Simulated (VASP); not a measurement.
# KAlO3 (Pm-3m) in VASP: a series of runs

Runs on KAlO3. Level: r2SCAN. Tasks: single point.

Program: VASP 6.6.1. These are calculated values, not measurements. Logs are shortened: lines on timing, memory, paths and dates and some standing lists are left out, and cuts for length are marked.

### Step 1. The cell of the first run

It takes space group Pm-3m (No. 221, cubic). Conventional cell: a = 3.783 Å, b = 3.783 Å, c = 3.783 Å, α = 90.00°, β = 90.00°, γ = 90.00°. K (site symmetry m-3m) has 12 O at 2.68 Å and 8 Al at 3.28 Å within 3.5 Å. Al (site symmetry m-3m) has 6 O at 1.89 Å within 2.5 Å. O (site symmetry 4/mmm) has 2 Al at 1.89 Å within 2.5 Å.

### Step 2. Single point, r2SCAN

File POSCAR:

```
KAlO3
1.0
    3.7832213545      0.0000000000      0.0000000000
    0.0000000000      3.7832213545      0.0000000000
    0.0000000000      0.0000000000      3.7832213545
K Al O
1 1 3
Direct
    0.0000000000      0.0000000000      0.0000000000
    0.5000000000      0.5000000000      0.5000000000
    0.5000000000      0.5000000000      0.0000000000
    0.0000000000      0.5000000000      0.5000000000
    0.5000000000      0.0000000000      0.5000000000
```

File INCAR.step1:

```
SYSTEM = KAlO3
PREC     = Accurate       ! precision mode
ENCUT    = 520            ! plane-wave cutoff, eV
ISMEAR   = -1             ! smearing method
SIGMA    = 0.05           ! smearing width, eV
LREAL    = .FALSE.        ! projectors in reciprocal space
LASPH    = .TRUE.         ! aspherical terms in the spheres
NELM     = 80             ! most SCF steps
NBANDS   = 23             ! bands
GGA      = PE             ! functional
ALGO     = Normal         ! electronic algorithm
EDIFF    = 1E-4           ! SCF threshold, eV
LWAVE    = .TRUE.         ! write WAVECAR
LCHARG   = .FALSE.        ! write CHGCAR
```

File INCAR.step2:

```
SYSTEM = KAlO3
PREC     = Accurate       ! precision mode
ENCUT    = 520            ! plane-wave cutoff, eV
EDIFF    = 1E-7           ! SCF threshold, eV
ISMEAR   = -1             ! smearing method
SIGMA    = 0.05           ! smearing width, eV
LREAL    = .FALSE.        ! projectors in reciprocal space
LASPH    = .TRUE.         ! aspherical terms in the spheres
NELM     = 80             ! most SCF steps
ALGO     = Normal         ! electronic algorithm
ISIF     = 2              ! what is computed and relaxed
LWAVE    = .FALSE.        ! write WAVECAR
LCHARG   = .FALSE.        ! write CHGCAR
METAGGA  = R2SCAN         ! meta-GGA
LMIXTAU  = .TRUE.       
NBANDS   = 23             ! bands
ISTART   = 1
```

File KPOINTS:

```
Automatic mesh
0
G
  7 7 7
  0 0 0
```

Potentials or basis: VASP PAW PBE potentials, release 64 (K_sv, Al, O).

The run is started by

```sh
$ cat potpaw_PBE.64/K_sv/POTCAR potpaw_PBE.64/Al/POTCAR potpaw_PBE.64/O/POTCAR > POTCAR
$ cp INCAR.step1 INCAR
$ mpirun -np 1 vasp_std > vasp.out
$ cp INCAR.step2 INCAR
$ mpirun -np 1 vasp_std > vasp.out
```

OUTCAR:

```text
SYSTEM = KAlO3
   PREC = Accurate
   ENCUT = 520
   EDIFF = 1E-7
   ISMEAR = -1
   LREAL = .FALSE.
   LASPH = .TRUE.
   NELM = 80
   ISIF = 2
   METAGGA = R2SCAN
   ISTART = 1

 ion  position               nearest neighbor table
   1  0.000  0.000  0.000-   3 2.68   4 2.68   5 2.68   4 2.68   5 2.68   3 2.68   4 2.68   4 2.68
                             3 2.68   5 2.68   5 2.68   3 2.68   2 3.28   2 3.28   2 3.28   2 3.28
   2  0.500  0.500  0.500-   3 1.89   4 1.89   5 1.89   3 1.89   5 1.89   4 1.89   1 3.28   1 3.28
                             1 3.28   1 3.28   1 3.28   1 3.28   1 3.28   1 3.28
   3  0.500  0.500  0.000-   2 1.89   2 1.89   1 2.68   1 2.68   1 2.68   1 2.68
   4  0.000  0.500  0.500-   2 1.89   2 1.89   1 2.68   1 2.68   1 2.68   1 2.68
   5  0.500  0.000  0.500-   2 1.89   2 1.89   1 2.68   1 2.68   1 2.68   1 2.68

  LATTYP: Found a simple cubic cell.
 ALAT       =     3.7832213545

  Lattice vectors:

 A1 = (   3.7832213545,   0.0000000000,   0.0000000000)
 A2 = (   0.0000000000,   3.7832213545,   0.0000000000)
 A3 = (   0.0000000000,   0.0000000000,   3.7832213545)

Analysis of symmetry for initial positions (statically):
=====================================================================
 Subroutine PRICEL returns:
 Original cell was already a primitive cell.

 Routine SETGRP: Setting up the symmetry group for a
 simple cubic supercell.

 Subroutine GETGRP returns: Found 48 space group operations
 (whereof 48 operations were pure point group operations)
 out of a pool of 48 trial point group operations.

The static configuration has the point symmetry O_h .

Analysis of symmetry for dynamics (positions and initial velocities):
=====================================================================
 Subroutine PRICEL returns:
 Original cell was already a primitive cell.

 Routine SETGRP: Setting up the symmetry group for a
 simple cubic supercell.

 Subroutine GETGRP returns: Found 48 space group operations
 (whereof 48 operations were pure point group operations)
 out of a pool of 48 trial point group operations.

The dynamic configuration has the point symmetry O_h .

 Subroutine INISYM returns: Found 48 space group operations
 (whereof 48 operations are pure point group operations),
 and found     1 'primitive' translations

[... 94 lines left out ...]
   NELM   =     80;   NELMIN=  2; NELMDL=  0     # of ELM steps
   EDIFF  = 0.1E-06   stopping-criterion for ELM
   LREAL  =      F    real-space projection
   EDIFFG = 0.1E-05   stopping-criterion for IOM
   NSW    =      0    number of steps for IOM
   IBRION =     -1    ionic relax: 0-MD 1-quasi-New 2-CG
   NFREE  =      0    steps in history (QN), initial steepest desc. (CG)
   ISIF   =      2    stress and relaxation
   ISYM   =      2    0-nonsym 1-usesym 2-fastsym
   POTIM  = 0.5000    time-step for ionic-motion
   TEBEG  =    0.0;   TEEND  =   0.0 temperature during run
   PSTRESS=    0.0 pullay stress
   NELECT =      30.0000    total number of electrons
   NUPDOWN=      -1.0000    fix difference up-down
   EMIN   =  10.00;   EMAX   =-10.00  energy-range for DOS
   EFERMI =   0.00;   METHOD = LEGACY
   ISMEAR =    -1;   SIGMA  =   0.05  broadening in eV -4-tet -1-fermi 0-gaus
   EFERMI_NEDOS =   21; number of points for ismear=-14 and -15
   IALGO  =     38    algorithm
   IMIX   =      4    mixing-type and parameters
     AMIX     =   0.40;   BMIX     =  1.00
     AMIX_MAG =   1.60;   BMIX_MAG =  1.00
  volume/ion in A,a.u.               =      10.83        73.08
  Fermi-wavevector in a.u.,A,eV,Ry     =   1.344581  2.540889 24.597931  1.807897
  Thomas-Fermi vector in A             =   2.472563
   LORBIT       =      0    0 simple, 1 ext, 2 COOP (PROOUT), +10 PAW based schemes
   METAGGA = R2SCAN    functional components
   LHFCALC =     F    Hartree Fock is set to
   AEXX    =    0.0000 exact exchange contribution
   IVDW    =     0    specifies the selected vdW correction
   LEPSILON=     F    determine dielectric tensor
   LRPA    =     F    only Hartree local field effects (RPA)
 non-spin polarized calculation
  energy-cutoff  :      520.00
  volume of cell :       54.15
 maximum number of plane-waves:      1469
   NGX = 15   NGY = 15   NGZ = 15

 number of electron      29.9999982 magnetization

 Free energy of the ion-electron system (eV)
  ---------------------------------------------------
  ext. energy  EPLUGINS =         0.00000000
  ---------------------------------------------------
  free energy    TOTEN  =       -39.55337407 eV

  energy without entropy =      -39.51679588  energy(sigma->0) =      -39.53508498

 E-fermi :   1.7544     XC(G=0): -11.4788

 val. band max:        1.7470054809   @ k =   0.1429   0.1429   0.1429
 cond. band min:       1.7895176907   @ k =   0.4286   0.2857   0.2857
 fundamental gap:      0.0425122098
 Fermi energy:         1.7544141527

 k-point     1 :       0.0000    0.0000    0.0000
  band No.  band energies     occupation
      1     -25.6602      2.00000
      2     -17.0347      2.00000
      3     -15.0339      2.00000
      4     -15.0339      2.00000
      5      -8.5105      2.00000
      6      -8.5105      2.00000
[... 509 lines left out ...]
     22      16.5779      0.00000
     23      17.3162      0.00000

------------------------ aborting loop because EDIFF is reached ----------------------------------------

  FORCE on cell =-STRESS in cart. coord.  units (eV):
  Direction    XX          YY          ZZ          XY          YZ          ZX
  --------------------------------------------------------------------------------------
  -------------------------------------------------------------------------------------
  Total        0.9527613      0.9527613      0.9527613      0.0000000      0.0000000      0.0000000
  in kB       28.1909306     28.1909306     28.1909306      0.0000000      0.0000000      0.0000000
  external PRESSURE =      28.1909306 kB  Pullay stress =       0.0000000 kB

 VOLUME and BASIS-vectors are now :
 -----------------------------------------------------------------------------
  energy-cutoff  :      520.00
  volume of cell :       54.15
      direct lattice vectors                 reciprocal lattice vectors
     3.783221355  0.000000000  0.000000000     0.264325004  0.000000000  0.000000000
     0.000000000  3.783221355  0.000000000     0.000000000  0.264325004  0.000000000
     0.000000000  0.000000000  3.783221355     0.000000000  0.000000000  0.264325004

 POSITION                                       TOTAL-FORCE (eV/Angst)
 -----------------------------------------------------------------------------------
      0.00000      0.00000      0.00000         0.000000      0.000000      0.000000
      1.89161      1.89161      1.89161         0.000000      0.000000      0.000000
      1.89161      1.89161      0.00000         0.000000      0.000000      0.000000
      0.00000      1.89161      1.89161         0.000000      0.000000      0.000000
      1.89161      0.00000      1.89161         0.000000      0.000000      0.000000
 -----------------------------------------------------------------------------------
    total drift:                                0.000000      0.000000      0.000000

  FREE ENERGIE OF THE ION-ELECTRON SYSTEM (eV)
  ---------------------------------------------------
  free  energy   TOTEN  =       -39.5533740746 eV

  energy  without entropy=      -39.5167958787  energy(sigma->0) =      -39.53508498
```

OUTCAR.step1:

```text
SYSTEM = KAlO3
   PREC = Accurate
   ENCUT = 520
   ISMEAR = -1
   LREAL = .FALSE.
   LASPH = .TRUE.
[... 746 lines left out ...]
      1.89161      1.89161      0.00000         0.000000      0.000000      0.000000
      0.00000      1.89161      1.89161         0.000000      0.000000      0.000000
      1.89161      0.00000      1.89161         0.000000      0.000000      0.000000
 -----------------------------------------------------------------------------------
    total drift:                                0.000000      0.000000      0.000000

  FREE ENERGIE OF THE ION-ELECTRON SYSTEM (eV)
  ---------------------------------------------------
  free  energy   TOTEN  =       -27.6314177031 eV

  energy  without entropy=      -27.5916259388  energy(sigma->0) =      -27.61152182
```

OSZICAR.step1:

```text
N       E                     dE             d eps       ncg     rms          rms(c)
DAV:   1     0.186109164730E+03    0.18611E+03   -0.16114E+04   920   0.129E+03
DAV:   2    -0.205807762171E+02   -0.20669E+03   -0.20000E+03  1203   0.320E+02
DAV:   3    -0.292060473353E+02   -0.86253E+01   -0.84799E+01  1187   0.594E+01
DAV:   4    -0.295001421549E+02   -0.29409E+00   -0.29375E+00  1422   0.957E+00
DAV:   5    -0.295026650875E+02   -0.25229E-02   -0.25229E-02  1138   0.918E-01    0.947E+00
DAV:   6    -0.276470469905E+02    0.18556E+01   -0.53135E+00  1095   0.155E+01    0.573E+00
DAV:   7    -0.276336155842E+02    0.13431E-01   -0.41441E-01  1182   0.368E+00    0.354E+00
DAV:   8    -0.276347184871E+02   -0.11029E-02   -0.93155E-02  1190   0.220E+00    0.443E-01
DAV:   9    -0.276313190253E+02    0.33995E-02   -0.26540E-02  1137   0.103E+00    0.179E-01
DAV:  10    -0.276314068401E+02   -0.87815E-04   -0.19076E-03  1165   0.294E-01    0.352E-02
DAV:  11    -0.276314177031E+02   -0.10863E-04   -0.80709E-05   796   0.689E-02
   1 F= -.27631418E+02 E0= -.27611522E+02  d E =-.397918E-01
```

Run time: 1.8 min. Hardware: 1 thread of Intel Xeon Platinum 8259CL at 2.50GHz (Skylake/Cascade Lake), shared host; peak memory 0.17 GiB.

Results:

| Property | Result |
| --- | --- |
| Free energy | -39.5534 eV |
| Pressure | 2.8 GPa |
| Band gap on the k mesh | zero (band 15 reaches 2.26 eV, above the bottom of band 16 at 1.38 eV) |

Caveat: the PAW data sets were made with another functional, which shifts forces and pressure a little.

### Step 3. Single point, r2SCAN

This run uses another cell than the first one, of 11.05 Å³/atom, 1.020 times its volume.

POSCAR, as its differences from that of step 2:

```diff
@@ -2,5 +2,5 @@
 1.0
-    3.7832213545      0.0000000000      0.0000000000
-    0.0000000000      3.7832213545      0.0000000000
-    0.0000000000      0.0000000000      3.7832213545
+    3.8087844364      0.0000000000      0.0000000000
+    0.0000000000      3.8087844364      0.0000000000
+    0.0000000000      0.0000000000      3.8087844364
 K Al O
```

File INCAR.step1:

```
PREC = Accurate ; ENCUT = 520
ISMEAR = -1 ; SIGMA = 0.05
LREAL = F ; LASPH = T
NELM = 60 ; NBANDS = 23
GGA = PE ; ALGO = Normal
EDIFF = 1E-4 ; LWAVE = T
LCHARG = F
```

File INCAR.step2:

```
PREC = Accurate ; ENCUT = 520
EDIFF = 1E-7 ; ISMEAR = -1
SIGMA = 0.05 ; LREAL = F
LASPH = T ; NELM = 60
ALGO = Normal ; ISIF = 2
LWAVE = F ; LCHARG = T
METAGGA = R2SCAN ; LMIXTAU = T
LELF = T ; LVHAR = T
NBANDS = 23 ; ISTART = 1
```

File KPOINTS:

```
regular mesh
0
Gamma
  7 7 7
```

Potentials or basis: VASP PAW PBE potentials, release 64 (K_sv, Al, O).

The run is started by

```sh
$ cat potpaw_PBE.64/K_sv/POTCAR potpaw_PBE.64/Al/POTCAR potpaw_PBE.64/O/POTCAR > POTCAR
$ cp INCAR.step1 INCAR
$ mpirun -np 1 vasp_std > vasp.out
$ cp INCAR.step2 INCAR
$ mpirun -np 1 vasp_std > vasp.out
```

Run time: 1.7 min. Hardware: 1 thread of Intel Xeon Platinum 8259CL at 2.50GHz (Skylake/Cascade Lake), shared host; peak memory 0.17 GiB.

The run converged. Its results:

| Property | Result |
| --- | --- |
| Free energy | -39.5640 eV |
| Pressure | -0.1 GPa |
| Band gap on the k mesh | zero (band 15 reaches 2.09 eV, above the bottom of band 16 at 1.24 eV) |

Levels at points of the mesh, in eV from the Fermi level:
| k point | band 12 | band 13 | band 14 | band 15 | band 16 | band 17 | band 18 | band 19 |
| --- | --- | --- | --- | --- | --- | --- | --- | --- |
| (0.00, 0.00, 0.00) | -0.53 | -0.53 | 0.06 | 0.06 | 0.06 | 8.32 | 9.72 | 9.72 |

Caveat: the PAW data sets were made with another functional, which shifts forces and pressure a little.
